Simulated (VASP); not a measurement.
Crystal: GaBAs2.

```xyz
16
Lattice="2.6318 5.2636 2.6318 -2.6318 -2.6318 5.2636 5.2636 -5.2636 0.0000" Properties=species:S:1:pos:R:3 pbc="T T T"
Ga    2.6318   -2.6318    0.0000
Ga    5.2636   -2.6318    2.6318
Ga    0.0000    0.0000    0.0000
Ga    2.6318    0.0000    2.6318
B     2.6318   -5.2636    2.6318
B     0.0000   -2.6318    2.6318
B     2.6318   -2.6318    5.2636
B     0.0000    0.0000    5.2636
As    3.9477   -3.9477    1.3159
As    1.3159   -1.3159    1.3159
As    1.3159   -3.9477    3.9477
As    3.9477   -1.3159    3.9477
As    3.9477   -3.9477    6.5795
As   -1.3159   -1.3159    3.9477
As    1.3159    1.3159    3.9477
As    1.3159   -1.3159    6.5795
```

The cell comes from a database or a generator and needn't be the stable form of this composition.

| Item | Value |
| --- | --- |
| Program | VASP 6.6.1 |
| Task | relaxation of cell and atoms |
| Functional | PBEsol |
| Potentials or basis | VASP PAW PBE potentials, release 64 (Ga_d, B, As) |
| Cutoff | 600 eV |
| k mesh | 2 × 2 × 2 |
| Occupations | gaussian, width 0.02 eV |
| Spin | no spin polarisation |

At the start: pressure 1.4 GPa; volume 18.23 Å³/atom.

Task: How do energy, volume and symmetry change on relaxing?

Result: Over 30 steps the energy falls by 226.6 meV/atom and the volume is 17.69 Å³/atom (-3.0 %); space group Cm (No. 8, to 0.05 Å).

The path:
| step | energy change (eV) | largest force (eV/Å) | pressure (GPa) | volume (Å³) |
| --- | --- | --- | --- | --- |
| 1 | 0.0000 | 3.6410 | 1.39 | 291.66 |
| 2 | -2.7644 | 1.3541 | -3.78 | 298.35 |
| 3 | -2.9536 | 0.9285 | -4.74 | 300.69 |
| 4 | -3.4044 | 1.0243 | 2.53 | 277.11 |
| 5 | -3.4331 | 0.9001 | 0.90 | 281.46 |
| 6 | -3.5797 | 0.3187 | 0.49 | 281.86 |
| 7 | -3.5820 | 0.3277 | 0.45 | 281.91 |
| 8 | -3.6000 | 0.3062 | -0.38 | 284.13 |
| 9 | -3.6017 | 0.2366 | -0.20 | 283.63 |
| 10 | -3.6116 | 0.1752 | -0.06 | 283.23 |
| 11 | -3.6168 | 0.1162 | 0.13 | 282.67 |
| 12 | -3.6212 | 0.0599 | -0.04 | 283.13 |
| 13 | -3.6213 | 0.0585 | -0.01 | 283.06 |
| 14 | -3.6226 | 0.0606 | -0.03 | 283.14 |
| 15 | -3.6227 | 0.0535 | -0.03 | 283.13 |
| 16 | -3.6234 | 0.0345 | 0.02 | 283.01 |
| 17 | -3.6236 | 0.0489 | 0.05 | 282.90 |
| 18 | -3.6241 | 0.0406 | 0.00 | 283.03 |
| 19 | -3.6244 | 0.0320 | -0.06 | 283.19 |
| 20 | -3.6245 | 0.0314 | -0.07 | 283.25 |
| 21 | -3.6248 | 0.0163 | -0.03 | 283.11 |
| 22 | -3.6249 | 0.0158 | -0.04 | 283.07 |
| 23 | -3.6249 | 0.0173 | -0.01 | 283.07 |
| 24 | -3.6249 | 0.0104 | 0.01 | 282.99 |
| 25 | -3.6249 | 0.0080 | 0.03 | 282.96 |
| 26 | -3.6250 | 0.0061 | -0.01 | 283.07 |
| 27 | -3.6250 | 0.0069 | -0.01 | 283.05 |
| 28 | -3.6250 | 0.0058 | -0.02 | 283.06 |
| 29 | -3.6250 | 0.0072 | -0.01 | 283.06 |
| 30 | -3.6250 | 0.0034 | -0.01 | 283.05 |

Final structure:
```yaml
crystal:
  lattice:
    - [2.55947, 5.16078, 2.60225]
    - [-2.60103, -2.60080, 5.28776]
    - [5.20763, -5.20554, 0.00080]
  atoms:
    - { symbol: Ga, position: [0.99150, 0.99439, 0.49748] }
    - { symbol: Ga, position: [0.50890, 0.25409, 0.87806] }
    - { symbol: Ga, position: [0.99150, 0.99439, 0.99748] }
    - { symbol: Ga, position: [0.50890, 0.25409, 0.37806] }
    - { symbol: B, position: [0.00948, 0.51563, 0.75273] }
    - { symbol: B, position: [0.00948, 0.51563, 0.25273] }
    - { symbol: B, position: [0.49206, 0.73062, 0.62283] }
    - { symbol: B, position: [0.49206, 0.73062, 0.12283] }
    - { symbol: As, position: [0.10678, 0.22219, 0.77633] }
    - { symbol: As, position: [0.10678, 0.22219, 0.27633] }
    - { symbol: As, position: [0.14302, 0.66631, 0.53534] }
    - { symbol: As, position: [0.66008, 0.47011, 0.66578] }
    - { symbol: As, position: [0.58818, 0.89665, 0.89645] }
    - { symbol: As, position: [0.14302, 0.66631, 0.03534] }
    - { symbol: As, position: [0.66008, 0.47011, 0.16578] }
    - { symbol: As, position: [0.58818, 0.89665, 0.39645] }
```

Caveat: the k mesh is coarse (spacing up to 0.52 Å⁻¹), so the values aren't converged; the PAW data sets were made with another functional, which shifts forces and pressure a little.

Cost: the PBEsol cell relaxation behind this (16 atoms in its input) took 17 min of wall time on 8 MPI ranks of AMD EPYC 7R13 (Zen 3). Command: `mpirun -np 8 vasp_std > vasp.out`. The host was shared, so the time is rough.
